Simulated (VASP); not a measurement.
VASP runs on Li₃N (alpha) share one base input (PBE GGA, plane waves, VASP's PBE PAW potentials (set 64)) and change the settings named in each case.

KPOINTS:
```
Regular mesh
0
G
 6 6 5
0 0 0
```

INCAR:
```
ALGO  =  Normal
EDIFF  =  1E-6
ENCUT  =  520
GGA  =  PE
ISIF  =  2
ISMEAR  =  0
LASPH  =  .TRUE.
LCHARG  =  .FALSE.
LREAL  =  .FALSE.
LWAVE  =  .FALSE.
NELM  =  100
PREC  =  Accurate
SIGMA  =  0.05
SYSTEM  =  Li3N
```

POSCAR:
```
Li3N
7.740
  0.2357881137  -0.4083970284   0.0000000000
  0.2357881137   0.4083970284   0.0000000000
  0.0000000000   0.0000000000   0.5000000000
Li N
3 1
Cart
  0.2357881137   0.1361326151   0.0000000000
  0.2357881137  -0.1361326151   0.0000000000
  0.0000000000   0.0000000000   0.2500000000
  0.0000000000   0.0000000000   0.0000000000
```

POTCAR, in this order: Li_sv N (PBE.64 set). Program: vasp_std.

| change | E(σ→0) (eV/atom) | pressure (GPa) |
|---|---|---|
| base run | -3.9066 | -0.50 |
| GGA = PS | -4.0299 | (withheld) |
| GGA = 91 | -3.9316 | -0.46 |
| IVDW = 12 | -4.1388 | -3.98 |
| AGGAC = 0.0, GGA = BO, LUSE_VDW = .TRUE., PARAM1 = 0.1833333333, PARAM2 = 0.22 | -2.9766 | -1.16 |
| IVDW = 11 | -4.0619 | -3.04 |
| GGA removed, LMIXTAU = .TRUE., METAGGA = R2SCAN | -4.5532 | -1.33 |

Problem. Complete the blanks.

Solution. 
- GGA = PS, pressure (GPa): -1.47

Energies of different potentials or functionals have different zeros.

Left out are runs that ran out of time, are held back, or changed the cell or the kind of run, fixed moments of cells without a moment, rows past the twelfth, gaps on odd meshes, pressures of charged cells and columns that move by less than the noise.

The compound is Li3N in the alpha structure. The cell was not relaxed at this level.
